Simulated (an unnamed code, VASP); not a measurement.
# Hf15Cu (Hf(0001)-(2x2)-Cu surface alloy): VASP beside the unnamed code, part 2 of 2

One calculation is typed for both programs; each brings its own data sets. How far apart do they land? The cell is taken from a series of runs on this material, whose earlier steps may have relaxed, scaled, displaced or heated it; both programs get it as it stands.

VASP 6.6.1 and the unnamed code.

So far: The starting structure; VASP: single point, RPBE.

## 3. The unnamed code: single point, RPBE

Level of this step: the unnamed code beside VASP: Kohn-Sham DFT, plane waves, RPBE (unnamed code).

The unnamed code runs on its default PAW (the set named soft_2) files.

The same cell, functional, mesh and smearing now go to the unnamed code, which takes its cutoff from its data sets.

input.yaml

```yaml
crystal:
  lattice:
    - [6.4, 0.0, 0.0]
    - [3.2, 5.5425625842, 0.0]
    - [0.0, 0.0, 24.8936]
  atoms:
    - { symbol: Hf, position: [0.3333333333, 0.3333333333, 0.3414532249] }
    - { symbol: Hf, position: [0.3333333333, 0.8333333333, 0.3414532249] }
    - { symbol: Hf, position: [0.8333333333, 0.3333333333, 0.3414532249] }
    - { symbol: Hf, position: [0.8333333333, 0.8333333333, 0.3414532249] }
    - { symbol: Hf, position: [0.0, 0.0, 0.4431339782] }
    - { symbol: Hf, position: [0.0, 0.5, 0.4431339782] }
    - { symbol: Hf, position: [0.5, 0.0, 0.4431339782] }
    - { symbol: Hf, position: [0.5, 0.5, 0.4431339782] }
    - { symbol: Hf, position: [0.3344735716, 0.3344735716, 0.5486613154] }
    - { symbol: Hf, position: [0.3344735716, 0.8310528568, 0.5486613154] }
    - { symbol: Hf, position: [0.8310528568, 0.3344735716, 0.5486613154] }
    - { symbol: Hf, position: [0.8333333333, 0.8333333333, 0.5458633563] }
    - { symbol: Hf, position: [-0.0033858099, -0.0033858099, 0.6428003142] }
    - { symbol: Hf, position: [-0.0033858099, 0.5067716198, 0.6428003142] }
    - { symbol: Hf, position: [0.5067716198, -0.0033858099, 0.6428003142] }
    - { symbol: Cu, position: [0.5, 0.5, 0.6361162386] }
kpoints:
  mp_grid: { grid: [12, 12, 1] }
hamiltonian:
  xc: rpbe
scf:
  occupations: { method: fermi_dirac, width: 0.05 }
  convergence: { dr2_threshold: 1.0e-09 }
  n_extra_bands: 31
efield:
  axis: 3
  dipole_correction: true
  ramp_position: 0.97
  ramp_width: 0.06
output:
  band_densities: [{ e_range: [-0.4, 0] }, { e_range: [0, 0.4] }]
  write_potential: true
  write_density: true
  volumetric_format: npy
```

Command:

```console
$ dft run input.yaml --threads 4 --pin off --max-ram 12288MiB --backend cpu --events-out ev --progress --plain --runs-dir out
```

Numbers of over 12 decimals in the logs are rounded to 6 here.

Log:

```text
scf.n_extra_bands = 31 over 205 filled bands (N_el = 409.0): the run solves 236 bands
Engine: dft, aarch64-unknown-linux-gnu
Pseudopotentials: kind: paw
Pseudopotential: Hf, paw, valence charge 26, recommended cutoff 420 eV (normal), Hf.paw
Pseudopotential: Cu, paw, valence charge 19, recommended cutoff 420 eV (normal), Cu.paw
Functional definition: RPBE
  parameter kappa = 0.804
  parameter beta = 0.066725
  exchange = rpbe_x(kappa = kappa, mu = beta*pi^2/3)
  correlation = pbe_c(beta = beta)
Crystal: 16 atoms, lattice volume = 883.036 Å³
Basis set: ecut = 420 eV, 17363 PW (Γ)
Bands: 236, of which v1, the nominal top of the filled ones, is band 205 counted from 1 (204 counted from 0)
Symmetry: 6 space group operations
Space group: P3m1 (ITA 156), of the structure as read, at distance tolerance 9.6e-5 Å
k-points: 19 of 144 (time reversal used)
Non-local potential: Hf, projectors of the file, l = 0: 3, l = 1: 2, l = 2: 2, l = 3: 3
Non-local potential: Cu, projectors of the file, l = 0: 3, l = 1: 2, l = 2: 3, l = 3: 1
PAW form: soft (Blöchl's): semilocal exchange-correlation on the pseudo side does not see the compensation charge
PAW frozen core: Hf, regenerated for the run's functional, and the local potential with it (the file was generated under x = pbe(κ = 0.804, μ = 0.219515), c = pbe(β = 0.066725))
PAW frozen core: Cu, regenerated for the run's functional, and the local potential with it (the file was generated under x = pbe(κ = 0.804, μ = 0.219515), c = pbe(β = 0.066725))
PAW one-centre angular grid: Hf, 590 points (default); XC on 64 Gauss nodes
PAW one-centre angular grid: Cu, 590 points (default); XC on 64 Gauss nodes
Initial density: superposition of atomic densities (neutral atoms: chi_scale 0, normalization atom), corrected by the library's trained network
Initial wavefunctions: pseudopotential atomic-orbital guess
Functional: x = rpbe, c = pbe(β = 0.066725)
SCF iter   1: F=—  HF=-242630.117068 eV  |F-HF|=—  |Δ(HF+E_count)|=         —  Δρ=7.80e-3  dr2=9.09e0  ethr=1.77e-3  p=0.024 e·Å  D=4.87e-3 V/Å  ΔV_dip=-0.12 eV  dr2_dipole=6.70e-2  V_vac-E_F(+/−)=4.23/4.35 eV  ⟨swp⟩=6.2  Hψ=14039  notcnv=0  defer=50
efield: sawtooth ramp at fractional position 0.9700 (set: `efield.ramp_position`, or a place that a band, a saddle search or an elastic batch's reference lends), width 0.0600; the density the first Hamiltonian is built on has a dipole p = 0.024 e·Å; the dipole correction subtracts the counter field D = 4.87e-3 V/Å, which shifts the + side's vacuum level by -0.12 eV against the − side's; the planar-averaged density in the ramp window peaks in size at 4.7e-5 e/Å³
preconditioner: auto → LDOS  [metal: Δε(μ)=0.015 eV  Ē_g=16.110 eV  σ=0.050 eV  W_gap=0.08  n_scr=228 (ndim 8)  ℏωp=24.1 eV  f_vac=0.550  D(μ)=20.55/eV (n_scr^D=124)  β→1.0]
SCF iter   2: F=—  HF=-242630.021541 eV  |F-HF|=—  |Δ(HF+E_count)|=   9.55e-2  Δρ=1.53e-2  dr2=2.27e0  ethr=1.77e-3  p=0.076 e·Å  D=1.56e-2 V/Å  ΔV_dip=-0.39 eV  dr2_dipole=6.28e-2  V_vac-E_F(+/−)=3.87/4.25 eV  ⟨swp⟩=2.0  Hψ=6159  notcnv=0  defer=129
SCF iter   3: F=—  HF=-242629.833481 eV  |F-HF|=—  |Δ(HF+E_count)|=   1.88e-1  Δρ=1.26e-3  dr2=5.37e-2  ethr=5.56e-4  p=0.069 e·Å  D=1.42e-2 V/Å  ΔV_dip=-0.35 eV  dr2_dipole=1.92e-2  V_vac-E_F(+/−)=3.92/4.28 eV  ⟨swp⟩=2.0  Hψ=8710  notcnv=0  defer=129
SCF iter   4: F=—  HF=-242629.834868 eV  |F-HF|=—  |Δ(HF+E_count)|=   1.39e-3  Δρ=1.64e-3  dr2=3.10e-2  ethr=1.31e-5  p=0.078 e·Å  D=1.60e-2 V/Å  ΔV_dip=-0.40 eV  dr2_dipole=4.00e-3  V_vac-E_F(+/−)=3.89/4.29 eV  ⟨swp⟩=2.0  Hψ=9453  notcnv=0  defer=135
SCF iter   5: F=—  HF=-242629.833758 eV  |F-HF|=—  |Δ(HF+E_count)|=   1.11e-3  Δρ=4.66e-4  dr2=3.81e-3  ethr=7.57e-6  p=0.090 e·Å  D=1.85e-2 V/Å  ΔV_dip=-0.46 eV  dr2_dipole=4.54e-4  V_vac-E_F(+/−)=3.84/4.30 eV  ⟨swp⟩=2.0  Hψ=4931  notcnv=0  defer=135
SCF iter   6: F=—  HF=-242629.833722 eV  |F-HF|=—  |Δ(HF+E_count)|=   3.68e-5  Δρ=2.25e-4  dr2=7.23e-4  ethr=9.33e-7  p=0.097 e·Å  D=1.98e-2 V/Å  ΔV_dip=-0.49 eV  dr2_dipole=3.02e-5  V_vac-E_F(+/−)=3.81/4.30 eV  ⟨swp⟩=2.0  Hψ=5189  notcnv=0  defer=135
SCF iter   7: F=—  HF=-242629.833771 eV  |F-HF|=—  |Δ(HF+E_count)|=   4.94e-5  Δρ=6.06e-5  dr2=1.80e-4  ethr=1.77e-7  p=0.101 e·Å  D=2.07e-2 V/Å  ΔV_dip=-0.51 eV  dr2_dipole=5.02e-5  V_vac-E_F(+/−)=3.79/4.31 eV  ⟨swp⟩=2.0  Hψ=5068  notcnv=0  defer=135
SCF iter   8: F=—  HF=-242629.833744 eV  |F-HF|=—  |Δ(HF+E_count)|=   2.74e-5  Δρ=1.87e-5  dr2=1.56e-5  ethr=4.40e-8  p=0.102 e·Å  D=2.09e-2 V/Å  ΔV_dip=-0.52 eV  dr2_dipole=3.09e-6  V_vac-E_F(+/−)=3.79/4.31 eV  ⟨swp⟩=2.0  Hψ=6872  notcnv=0  defer=135
SCF iter   9: F=—  HF=-242629.833268 eV  |F-HF|=—  |Δ(HF+E_count)|=   4.75e-4  Δρ=1.33e-5  dr2=1.06e-5  ethr=3.81e-9  p=0.102 e·Å  D=2.10e-2 V/Å  ΔV_dip=-0.52 eV  dr2_dipole=3.69e-6  V_vac-E_F(+/−)=3.79/4.31 eV  ⟨swp⟩=2.2  Hψ=7260  notcnv=0  defer=135
[...]
k-point 1: bands = [... 201 lower, 5.6826, 5.7590, 5.7659, 5.8892, 6.0626, 6.1305, 6.1618, 6.2722, ... 27 higher]
  k-point 2: bands = [... 201 lower, 5.6168, 5.7081, 5.7221, 5.7934, 5.8926, 6.0261, 6.0956, 6.2078, ... 27 higher]
  k-point 18: bands = [... 201 lower, 4.9727, 5.0989, 5.1195, 5.2137, 5.2708, 5.3837, 5.4026, 5.4532, ... 27 higher]
--- Band densities, each state counted as filled ---
  window                                       electrons  max residual (eV)  cut levels
  e_range: [-0.4, 0]                            8.625000             3.4e-6           0
  e_range: [0, 0.4]                             8.944444             3.9e-5           0
```

The job ended after 4.3 min (4 threads of Arm Neoverse V1, shared host; peak memory 6.4 GiB).

## 4. Differences

Known differences besides the potentials themselves: the data sets hold 409 valence electrons in the unnamed code (on its default PAW (the set named soft_2) files) and 161 in VASP; the cutoff is 420 eV in the unnamed code and 520 eV in VASP; the unnamed code makes its cores anew for this functional, VASP keeps those of its PBE data sets. Total energies have different zeros and are not compared.

Compared:

```csv
quantity,unnamed code,VASP,difference
"work function, lower of the two faces (eV)",3.78,3.79,0.00
"work function, higher of the two faces (eV)",4.31,4.31,0.00
```

Where the cell holds vacuum, a pressure given here is an average over it and none of the material.

## 5. What came out

```
difference in work function, lower of the two faces (single point, RPBE) : -0.0020 eV
```

The difference in work function, lower of the two faces is -0.0020 eV (single point, RPBE). The data sets hold unlike numbers of valence electrons (409 in the unnamed code and 161 in VASP), so part of the differences may come from the potentials. How closely two codes agree says nothing of how well the functional describes the real material.

[Lines on the potential files, build, host, timing and source positions are cut from VASP's logs without a mark.]

[Logs are printed without paths, hosts, clocks, repeated set-up lines and the standing remarks that a program may print on its own settings, such as how far it seeks lower states.]

[Hosts, paths, dates, database ids (printed as entryN), source tags and the programs' standing remarks are cut or masked in the printed files.]

[VASP runs that did not converge can be left out without a line of their own.]
